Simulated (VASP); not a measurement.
Set up this calculation in VASP 6.6.1, as the native input.

```
Task                   : single point
Functional             : PBEsol
Dispersion             : D4
Potentials or basis    : VASP PAW PBE potentials, release 64 (Sc_sv, S, Mo_sv)
Cutoff                 : 520 eV
k mesh                 : 8 × 8 × 1
Occupations            : methfessel-paxton, width 0.1 eV
Spin                   : no spin polarisation
Dipole correction      : yes
Further INCAR settings : ALGO = Fast; EDIFF = 1e-07; NBANDS = 38
```

The structure of Sc3MoS2 (an interface model) lies in POSCAR:

```
Sc3MoS2
1.0
    3.1251716797      0.0000000000      0.0000000000
   -1.5625858399      2.7064780658      0.0000000000
    0.0000000000      0.0000000000     25.0826816454
Sc S Mo
3 2 1
Direct
    0.3333333333      0.6666666667      0.2790770181
    0.6666666667      0.3333333333      0.3796559227
    0.3333333333      0.6666666667      0.4855145538
    0.6666666667      0.3333333333      0.5582503942
    0.6666666667      0.3333333333      0.6861538246
    0.3333333333      0.6666666667      0.6239590377
```

The cell was built by a generator and needn't be a form met in nature.

One way to write it, as run:

INCAR

```
PREC = Accurate
ENCUT = 520
EDIFF = 1E-7
ISMEAR = 1
SIGMA = 0.1
LREAL = F
LASPH = T
NELM = 100
ALGO = Fast
ISIF = 2
LWAVE = F
LCHARG = T
LDIPOL = T
IDIPOL = 3
DIPOL = 0.5 0.5 0.502
GGA = PS
IVDW = 13
LELF = T
LVHAR = T
LVACPOTAV = T
NBANDS = 38
```

KPOINTS

```
regular mesh
0
Gamma
  8 8 1
```

Potentials or basis: VASP PAW PBE potentials, release 64 (Sc_sv, S, Mo_sv).

The run is started by

```bash
$ cat potpaw_PBE.64/Sc_sv/POTCAR potpaw_PBE.64/S/POTCAR potpaw_PBE.64/Mo_sv/POTCAR > POTCAR
$ mpirun -np 1 vasp_std > vasp.out
```

It gave:

```json
{
 "Largest force": "0.063 eV/Å",
 "Band gap on the k mesh": "none (metal or under the smearing width)",
 "Dispersion energy per atom": "-0.193 eV",
 "Work function of the upper face": "4.59 eV",
 "Work function of the lower face": "3.60 eV"
}
```

Caveat: the PAW data sets were made with another functional, which shifts forces and pressure a little.

It took 2.6 min on 1 thread of Intel(R) Xeon(R) 6975P-C (Granite Rapids), with other jobs on the host, peak memory 0.36 GiB.
